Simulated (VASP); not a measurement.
Data:

```xyz
2
Lattice="0.0000 2.9250 2.9250 2.9250 0.0000 2.9250 2.9250 2.9250 0.0000" Properties=species:S:1:pos:R:3 pbc="T T T"
Hg     0.0000     0.0000     0.0000
S      1.4625     1.4625     1.4625
```

These are PBE GGA, VASP's PBE PAW potentials (set 64) (plane waves; VASP) values and carry that method's errors. Settings: PREC = Low, 400 eV cut-off, 7×7×7 Γ-centred mesh, Gaussian smearing of 0.050 eV, potentials Hg S.

### Question
Give the stress tensor in GPa (positive for a compressed cell).

### Answer

```
4.66  0.00  0.00
0.00  4.66  0.00
0.00  0.00  4.66
```
The pressure is its mean diagonal, 4.66 GPa.

The compound is HgS in the zinc blende structure, metacinnabar; cinnabar is the stable form. The cell was not relaxed at this level. The run is one of a series of settings (PREC = Low against the base run), some of them coarse on purpose.
